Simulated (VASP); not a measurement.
**A VASP 6.6.1 single-point calculation on YSb**

INCAR

```
NBANDS = 15
LCHARG = .FALSE.
ISMEAR = 0
NELM = 59
PREC = Accurate
SIGMA = 0.01
ISIF = 2
LASPH = .TRUE.
NSW = 0
LWAVE = .FALSE.
GGA = PS
IVDW = 12
IBRION = -1
LREAL = .FALSE.
EDIFF = 1E-7
ENCUT = 520
```

KPOINTS

```
KPOINTS created by Atomic Simulation Environment
0
Gamma
6 6 6
0 0 0
```

POSCAR

```
Y  Sb
 1.0000000000000000
     0.0000000000000000    3.4682596681847486    3.4682596681847486
     3.4682596681847486    0.0000000000000000    3.4682596681847486
     3.4682596681847486    3.4682596681847486    0.0000000000000000
 Y   Sb
   1   1
Cartesian
  0.0000000000000000  0.0000000000000000  0.0000000000000000
  1.7341298340923743  1.7341298340923743  1.7341298340923743
```

The recommended PBE PAW datasets give the neutral cell 16 valence electrons.

Command

```
mpirun -np 1 vasp_std
```

Problem. How does this run end, and what does it give?

Solution. It converged. Results: gap between bands v and c on the k mesh 1.38 eV; least direct gap on the k mesh 1.38 eV; pressure -2.4 GPa. Band v is the last that the valence electrons fill when counted band by band, and c is the next.

OSZICAR

```
N       E                     dE             d eps       ncg     rms          rms(c)
DAV:   1     0.543643044210E+02    0.54364E+02   -0.67522E+03   480   0.916E+02
DAV:   2    -0.971389637296E+01   -0.64078E+02   -0.59215E+02   635   0.176E+02
DAV:   3    -0.134684355898E+02   -0.37545E+01   -0.37025E+01   737   0.344E+01
DAV:   4    -0.136666290958E+02   -0.19819E+00   -0.19807E+00   675   0.754E+00
DAV:   5    -0.136690290002E+02   -0.23999E-02   -0.23982E-02   702   0.839E-01    0.219E+01
DAV:   6    -0.125606989347E+02    0.11083E+01   -0.15797E+00   564   0.608E+00    0.165E+01
DAV:   7    -0.125045389359E+02    0.56160E-01   -0.92415E-01   657   0.469E+00    0.479E+00
DAV:   8    -0.124844004699E+02    0.20138E-01   -0.29569E-01   550   0.293E+00    0.712E-01
DAV:   9    -0.124775155725E+02    0.68849E-02   -0.17796E-02   536   0.856E-01    0.249E-01
DAV:  10    -0.124771739622E+02    0.34161E-03   -0.39244E-03   614   0.338E-01    0.242E-01
DAV:  11    -0.124771806405E+02   -0.66784E-05   -0.36134E-04   522   0.159E-01    0.113E-01
DAV:  12    -0.124771694975E+02    0.11143E-04   -0.23082E-05   702   0.326E-02    0.280E-02
DAV:  13    -0.124771678493E+02    0.16482E-05   -0.41118E-05   648   0.353E-02    0.138E-02
DAV:  14    -0.124771672131E+02    0.63621E-06   -0.41789E-06   571   0.125E-02    0.117E-02
DAV:  15    -0.124771664056E+02    0.80756E-06   -0.19092E-06   587   0.820E-03    0.295E-03
DAV:  16    -0.124771664673E+02   -0.61714E-07   -0.18079E-07   520   0.267E-03
   1 F= -.13110802E+02 E0= -.13110802E+02  d E =-.953865E-31
```

On sound settings PBEsol gives a gap of 1.38 eV on its mesh and a pressure of -1.2 GPa for the intended cell.

Cost: the VASP run behind this (2 atoms in its input) needed 22 s on one MPI rank of Intel Xeon Platinum 8488C. The host was shared with other jobs.
